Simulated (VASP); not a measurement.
The cell holds one KBr (rock salt) (100) slab, with vacuum along c, ions free to move until forces fall under 0.03 eV/Å, no reconstruction beyond this cell, dipole correction on. Ionisation potential and electron affinity count from the cell's own band edges, surface states included.

```
KBr
1.0
    4.74132     0.00000     0.00000
    0.00000     4.74132     0.00000
    0.00000     0.00000    28.64965
K Br
4 4
Direct
  0.00000   0.50000   0.32576
  0.50000   0.00000   0.44128
  0.00000   0.50000   0.55872
  0.50000   0.00000   0.67424
  0.00000   0.50000   0.44117
  0.50000   0.00000   0.32354
  0.00000   0.50000   0.67646
  0.50000   0.00000   0.55883
```

Level of theory: PBE GGA, VASP's PBE PAW potentials (set 64) (plane waves; VASP). Numerical set-up: 400 eV cut-off, 4×4×1 Γ-centred mesh, Gaussian smearing of 0.050 eV, potentials K_sv Br.

```json
{
 "surface_energy": "0.10 J/m²",
 "ionisation_potential": "5.98 eV",
 "electron_affinity": "1.67 eV",
 "band gap (on the k-mesh)": "4.31 eV"
}
```

The cell is a thin slab with vacuum, built from KBr (rock salt): (100) face.
